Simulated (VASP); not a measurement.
Calculation: vdW-DF2, VASP's PBE PAW potentials (set 64) (plane waves; VASP).

VASP input:

### POSCAR
```
K2S
1
   -0.0000000000     3.7478153014     3.7478153014
    3.7478153014     0.0000000000     3.7478153014
    3.7478153014     3.7478153014    -0.0000000000
K S
2 1
Direct
  0.2500000000   0.2500000000   0.2500000000
  0.7500000000   0.7500000000   0.7500000000
  0.0000000000   0.0000000000   0.0000000000
```

INCAR:
```
EDIFFG  =  -0.02   # ionic stop
NELM  =  100   # most electronic steps
ISIF  =  3   # ions, shape and volume
ZAB_VDW  =  -1.8867
NSW  =  60
LASPH  =  .TRUE.
GGA  =  ML
PREC  =  Accurate
ENCUT  =  520   # plane-wave cut-off (eV)
SYSTEM  =  K2S
ALGO  =  Normal
SIGMA  =  0.05
LWAVE  =  .FALSE.
LCHARG  =  .FALSE.
LUSE_VDW  =  .TRUE.
LREAL  =  .FALSE.   # projection in real space or not
IBRION  =  2   # conjugate gradients
EDIFF  =  1E-6   # SCF stop (eV)
AGGAC  =  0.0
ISMEAR  =  0   # Gaussian
```

File KPOINTS:
```
Regular mesh
0
G
5 5 5
```

POTCAR, in this order: K_sv S (PBE.64 set). Program: vasp_std.

Output

**OSZICAR**
```
       N       E                     dE             d eps       ncg     rms          rms(c)
DAV:   1     0.157951167030E+03    0.15795E+03   -0.10857E+04   320   0.127E+03
DAV:   2     0.531287307435E+01   -0.15264E+03   -0.14884E+03   384   0.333E+02
DAV:   3    -0.564059033177E+01   -0.10953E+02   -0.10931E+02   616   0.702E+01
DAV:   4    -0.589158395227E+01   -0.25099E+00   -0.25091E+00   456   0.102E+01
DAV:   5    -0.590828807085E+01   -0.16704E-01   -0.16704E-01   560   0.140E+00    0.596E+00
DAV:   6    -0.421964414252E+01    0.16886E+01   -0.56075E+00   424   0.944E+00    0.536E+00
DAV:   7    -0.412008173420E+01    0.99562E-01   -0.12146E+00   400   0.407E+00    0.420E+00
DAV:   8    -0.410749655696E+01    0.12585E-01   -0.23916E-01   360   0.221E+00    0.699E-01
DAV:   9    -0.409055065634E+01    0.16946E-01   -0.94728E-02   352   0.104E+00    0.453E-01
DAV:  10    -0.409161981612E+01   -0.10692E-02   -0.88261E-03   368   0.476E-01    0.222E-01
DAV:  11    -0.409082503927E+01    0.79478E-03   -0.30025E-03   336   0.242E-01    0.780E-02
DAV:  12    -0.409079713244E+01    0.27907E-04   -0.99601E-04   488   0.102E-01    0.361E-02
DAV:  13    -0.409079133137E+01    0.58011E-05   -0.61372E-05   376   0.373E-02    0.227E-02
DAV:  14    -0.409079147996E+01   -0.14859E-06   -0.21622E-06   336   0.101E-02
   1 F= -.40907915E+01 E0= -.40907915E+01  d E =-.409079E+01
```

### OUTCAR
```
------------------------ aborting loop because EDIFF is reached ----------------------------------------
  FORCE on cell =-STRESS in cart. coord.  units (eV):
  Direction    XX          YY          ZZ          XY          YZ          ZX
  --------------------------------------------------------------------------------------
  Total        0.0233099      0.0233099      0.0233099     -0.0000000     -0.0000000      0.0000000
  in kB        0.3547200      0.3547200      0.3547200     -0.0000000     -0.0000000      0.0000000
  external PRESSURE =       0.3547200 kB  Pullay stress =       0.0000000 kB
  volume of cell :      105.28
      direct lattice vectors                 reciprocal lattice vectors
     0.000000000  3.747815301  3.747815301    -0.133411057  0.133411057  0.133411057
     3.747815301  0.000000000  3.747815301     0.133411057 -0.133411057  0.133411057
     3.747815301  3.747815301  0.000000000     0.133411057  0.133411057 -0.133411057
  FREE ENERGIE OF THE ION-ELECTRON SYSTEM (eV)
  ---------------------------------------------------
  free  energy   TOTEN  =        -4.0907914800 eV

  energy  without entropy=       -4.0907914800  energy(sigma->0) =       -4.09079148

 reached required accuracy - stopping structural energy minimisation
```
(Selected blocks of OUTCAR.)

The compound is K2S in the antifluorite structure. It was relaxed first. The start is the result of an earlier pass.
